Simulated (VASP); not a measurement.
Write the native input for VASP 6.6.1 that does the following.

```
Task                   : single point
Functional             : PBE
Dispersion             : D3(BJ)
Potentials or basis    : VASP PAW PBE potentials, release 64 (Al, P, Cl)
Cutoff                 : 520 eV
k mesh                 : 9 × 9 × 1
Occupations            : gaussian, width 0.02 eV
Spin                   : no spin polarisation
Dipole correction      : yes
Further INCAR settings : ALGO = Fast; EDIFF = 1e-07; NBANDS = 19
```

The structure of AlPCl2 lies in POSCAR:

```
AlPCl2
1.0
    4.0084769492      0.0000000000      0.0000000000
   -2.0042384746      3.4714428685      0.0000000000
    0.0000000000      0.0000000000     33.9600000000
Al P Cl
1 1 2
Direct
    0.3333333333      0.6666666667      0.4828420876
    0.6666666667      0.3333333333      0.4611658745
    0.3333333333      0.6666666667      0.5446610627
    0.6666666667      0.3333333333      0.4000235547
```

The cell was built by a generator and needn't be a form met in nature.

The cell isn't the ideal one: biaxial strain +0.020, atoms relaxed.

The input as run:

INCAR

```
SYSTEM = AlPCl2
PREC     = Accurate       ! precision mode
ENCUT    = 520            ! plane-wave cutoff, eV
EDIFF    = 1E-7           ! SCF threshold, eV
ISMEAR   = 0              ! smearing method
SIGMA    = 0.02           ! smearing width, eV
LREAL    = .False.        ! projectors in reciprocal space
LASPH    = .True.         ! aspherical terms in the spheres
NELM     = 100            ! most SCF steps
ALGO     = Fast           ! electronic algorithm
ISIF     = 2              ! what is computed and relaxed
LWAVE    = .False.        ! write WAVECAR
LCHARG   = .False.        ! write CHGCAR
LDIPOL   = .True.       
IDIPOL   = 3            
DIPOL    = 0.5 0.5 0.472
GGA      = PE             ! functional
IVDW     = 12             ! dispersion correction
NBANDS   = 19             ! bands
```

KPOINTS

```
Automatic mesh
0
Gamma
  9 9 1
  0 0 0
```

Potentials or basis: VASP PAW PBE potentials, release 64 (Al, P, Cl).

The run is started by

```bash
$ cat potpaw_PBE.64/Al/POTCAR potpaw_PBE.64/P/POTCAR potpaw_PBE.64/Cl/POTCAR > POTCAR
$ mpirun -np 1 vasp_std > vasp.out
```

It gave:

```json
{
 "Largest force": "0.091 eV/Å",
 "Band gap on the k mesh": "1.90 eV, direct",
 "Dispersion energy per atom": "-0.161 eV"
}
```

It took 2.1 min on 1 thread of AMD EPYC 9R45 96-Core Processor (Zen 5), on a shared host, peak memory 0.52 GiB.
